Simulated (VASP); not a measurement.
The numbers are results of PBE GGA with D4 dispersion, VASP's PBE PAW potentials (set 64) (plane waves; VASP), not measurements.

VASP ran on this input.

INCAR:
```
SYSTEM=Mg2Sn
PREC=Accurate; ENCUT=520; LREAL=F
LASPH=T
EDIFF=1E-7; NELM=100; ALGO=Normal
LMAXMIX=4
ISMEAR=1; SIGMA=0.1
GGA=PE; IVDW=13
ISIF=2
LWAVE=F; LCHARG=F
```

### POSCAR
```
Mg2Sn
1.0
  0.0000000000   3.4000187668   3.4000187668
  3.4000187668   0.0000000000   3.4000187668
  3.4000187668   3.4000187668   0.0000000000
Mg Sn
2 1
Cart
  1.7000093834   1.7000093834   1.7000093834
  5.1000281502   5.1000281502   5.1000281502
  3.4000187668   6.8000375336   3.4000187668
```

### KPOINTS
```
Automatic mesh
0
Gamma
8 8 8
0 0 0
```

POTCAR, in this order: Mg Sn_d (PBE.64 set). Program: vasp_std.

The run wrote:

OUTCAR:
```
 ion  position               nearest neighbor table
   1  0.250  0.250  0.250-   3 2.94   3 2.94   3 2.94   3 2.94   2 3.40   2 3.40   2 3.40   2 3.40
                             2 3.40   2 3.40
   2  0.750  0.750  0.750-   3 2.94   3 2.94   3 2.94   3 2.94   1 3.40   1 3.40   1 3.40   1 3.40
                             1 3.40   1 3.40
   3  0.000  0.000  0.000-   2 2.94   2 2.94   2 2.94   1 2.94   1 2.94   1 2.94   2 2.94   1 2.94
  LATTYP: Found a face centered cubic cell.
 ALAT       =     6.8000375336
 Subroutine PRICEL returns:
 Original cell was already a primitive cell.
 Subroutine GETGRP returns: Found 48 space group operations
The static configuration has the point symmetry O_h .
The dynamic configuration has the point symmetry O_h .
 Subroutine INISYM returns: Found 48 space group operations
 Subroutine IBZKPT returns following result:
 Found     29 irreducible k-points:

 Following reciprocal coordinates:
            Coordinates               Weight
  0.000000  0.000000  0.000000      1.000000
  0.125000  0.000000  0.000000      8.000000
  0.250000  0.000000  0.000000      8.000000
  0.375000  0.000000  0.000000      8.000000
  0.500000  0.000000  0.000000      4.000000
  0.125000  0.125000  0.000000      6.000000
  0.250000  0.125000  0.000000     24.000000
  0.375000  0.125000  0.000000     24.000000
  0.500000  0.125000  0.000000     24.000000
 -0.375000  0.125000  0.000000     24.000000
 -0.250000  0.125000  0.000000     24.000000
 -0.125000  0.125000  0.000000     12.000000
  0.250000  0.250000  0.000000      6.000000
  0.375000  0.250000  0.000000     24.000000
  0.500000  0.250000  0.000000     24.000000
 -0.375000  0.250000  0.000000     24.000000
 -0.250000  0.250000  0.000000     12.000000
  0.375000  0.375000  0.000000      6.000000
  0.500000  0.375000  0.000000     24.000000
 -0.375000  0.375000  0.000000     12.000000
  0.500000  0.500000  0.000000      3.000000
...
```

OSZICAR:
```
       N       E                     dE             d eps       ncg     rms          rms(c)
DAV:   1     0.875463665606E+02    0.87546E+02   -0.84813E+03   754   0.141E+03
DAV:   2    -0.808200872070E+00   -0.88355E+02   -0.86434E+02   779   0.315E+02
DAV:   3    -0.754943601697E+01   -0.67412E+01   -0.66992E+01   952   0.842E+01
DAV:   4    -0.771932674630E+01   -0.16989E+00   -0.16986E+00   911   0.147E+01
DAV:   5    -0.772527349890E+01   -0.59468E-02   -0.59390E-02  1043   0.245E+00    0.320E+00
DAV:   6    -0.748893662345E+01    0.23634E+00   -0.27234E-01   949   0.228E+00    0.180E+00
DAV:   7    -0.742682691146E+01    0.62110E-01   -0.21860E-01   884   0.313E+00    0.471E-01
DAV:   8    -0.742825188189E+01   -0.14250E-02   -0.15344E-02   899   0.168E+00    0.165E-01
DAV:   9    -0.742846456903E+01   -0.21269E-03   -0.13075E-03   919   0.500E-01    0.330E-02
DAV:  10    -0.742846276746E+01    0.18016E-05   -0.10930E-04   873   0.752E-02    0.146E-02
DAV:  11    -0.742847737311E+01   -0.14606E-04   -0.47921E-05   794   0.631E-02    0.974E-03
DAV:  12    -0.742847742238E+01   -0.49271E-07   -0.10161E-06   949   0.128E-02    0.769E-03
DAV:  13    -0.742847755545E+01   -0.13307E-06   -0.91955E-07   879   0.110E-02    0.726E-04
DAV:  14    -0.742847759207E+01   -0.36617E-07   -0.49859E-08   527   0.307E-03
   1 F= -.80878043E+01 E0= -.80880056E+01  d E =0.603932E-03
```

**OUTCAR**
```
------------------------ aborting loop because EDIFF is reached ----------------------------------------
  Edisp (eV):   -0.65933
  FORCE on cell =-STRESS in cart. coord.  units (eV):
  Direction    XX          YY          ZZ          XY          YZ          ZX
  --------------------------------------------------------------------------------------
  Total      -0.63089    -0.63089    -0.63089     0.00000    -0.00000     0.00000
  in kB     -12.85850   -12.85850   -12.85850     0.00000    -0.00000     0.00000
  external pressure =      -12.86 kB  Pullay stress =        0.00 kB
  volume of cell :       78.61
      direct lattice vectors                 reciprocal lattice vectors
     0.000000000  3.400018767  3.400018767    -0.147058012  0.147058012  0.147058012
     3.400018767  0.000000000  3.400018767     0.147058012 -0.147058012  0.147058012
     3.400018767  3.400018767  0.000000000     0.147058012  0.147058012 -0.147058012
  FREE ENERGIE OF THE ION-ELECTRON SYSTEM (eV)
  ---------------------------------------------------
  free  energy   TOTEN  =        -8.0878043289 eV

  energy  without entropy=       -8.0884082611  energy(sigma->0) =       -8.08800564
```
(Selected blocks of OUTCAR.)

The compound is Mg2Sn in the antifluorite structure. This cell is one point of a volume scan, at 1.03 of the reference volume.
